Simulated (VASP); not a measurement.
A convergence study with VASP on SrO (rock salt): a few settings are varied, all else stays as given below, so the limit is that of these other settings. The cell's lengths are 1 % over those of the tabulated start and one atom is moved, so it is off equilibrium.

```yaml
crystal:
  lattice:
    - [0.00000, 2.60580, 2.60580]
    - [2.60580, 0.00000, 2.60580]
    - [2.60580, 2.60580, 0.00000]
  atoms:
    - { symbol: Sr, position: [0.00000, 0.00000, 0.00000] }
    - { symbol: O, position: [0.48837, 0.51163, 0.51163] }
```

All values below come from PBE GGA, VASP's PBE PAW potentials (set 64) (plane waves; VASP). The last row used: LREAL = Auto, 700 eV cut-off, 8×8×8 Γ-centred mesh, Gaussian smearing of 0.050 eV, potentials Sr_sv O.

Gaps are read on the run's mesh, which can miss a band edge.

```json
[
 {"setting": "ENCUT = 400, LREAL = .FALSE., PREC = Normal", "E (eV/atom)": "-6.0355", "pressure (GPa)": "-3.03", "gap on the mesh (eV)": "3.302", "plane waves": "660"},
 {"setting": "ENCUT = 500, LREAL = .FALSE., PREC = Normal", "E (eV/atom)": "-6.0261", "pressure (GPa)": "-0.26", "gap on the mesh (eV)": "3.293", "plane waves": "934"},
 {"setting": "ENCUT = 600, LREAL = .FALSE., PREC = Normal", "E (eV/atom)": "-6.0267", "pressure (GPa)": "-0.30", "gap on the mesh (eV)": "3.295", "plane waves": "1243"},
 {"setting": "ENCUT = 700, LREAL = .FALSE., PREC = Normal", "E (eV/atom)": "-6.0281", "pressure (GPa)": "-0.33", "gap on the mesh (eV)": "3.296", "plane waves": "1524"},
 {"setting": "ENCUT = 500, LREAL = .FALSE., PREC = Accurate", "E (eV/atom)": "-6.0259", "pressure (GPa)": "-0.28", "gap on the mesh (eV)": "3.293", "plane waves": "934"},
 {"setting": "ENCUT = 600, LREAL = .FALSE., PREC = Accurate", "E (eV/atom)": "-6.0267", "pressure (GPa)": "-0.30", "gap on the mesh (eV)": "3.295", "plane waves": "1243"},
 {"setting": "ENCUT = 400, LREAL = Auto, PREC = Normal", "E (eV/atom)": "-6.0355", "pressure (GPa)": "-3.01", "gap on the mesh (eV)": "3.302", "plane waves": "660"},
 {"setting": "ENCUT = 500, LREAL = Auto, PREC = Normal", "E (eV/atom)": "-6.0256", "pressure (GPa)": "-0.26", "gap on the mesh (eV)": "3.293", "plane waves": "934"},
 {"setting": "ENCUT = 600, LREAL = Auto, PREC = Normal", "E (eV/atom)": "-6.0267", "pressure (GPa)": "-0.31", "gap on the mesh (eV)": "3.295", "plane waves": "1243"},
 {"setting": "ENCUT = 700, LREAL = Auto, PREC = Normal", "E (eV/atom)": "-6.0280", "pressure (GPa)": "-0.45", "gap on the mesh (eV)": "3.295", "plane waves": "1524"},
 {"setting": "ENCUT = 400, LREAL = Auto, PREC = Accurate", "E (eV/atom)": "-6.0339", "pressure (GPa)": "-3.07", "gap on the mesh (eV)": "3.302", "plane waves": "660"},
 {"setting": "ENCUT = 500, LREAL = Auto, PREC = Accurate", "E (eV/atom)": "-6.0263", "pressure (GPa)": "-0.29", "gap on the mesh (eV)": "3.293", "plane waves": "934"},
 {"setting": "ENCUT = 600, LREAL = Auto, PREC = Accurate", "E (eV/atom)": "-6.0268", "pressure (GPa)": "-0.30", "gap on the mesh (eV)": "3.295", "plane waves": "1243"},
 {"setting": "ENCUT = 700, LREAL = Auto, PREC = Accurate", "E (eV/atom)": "-6.0283", "pressure (GPa)": "-0.31", "gap on the mesh (eV)": "3.296", "plane waves": "1524"}
]
```

Left out are rungs that failed or repeat a setting and relaxations that didn't move; long series are thinned to 24 rows.

The compound is SrO in the rock salt structure. The cell was not relaxed at this level, it is distorted from the ideal structure.
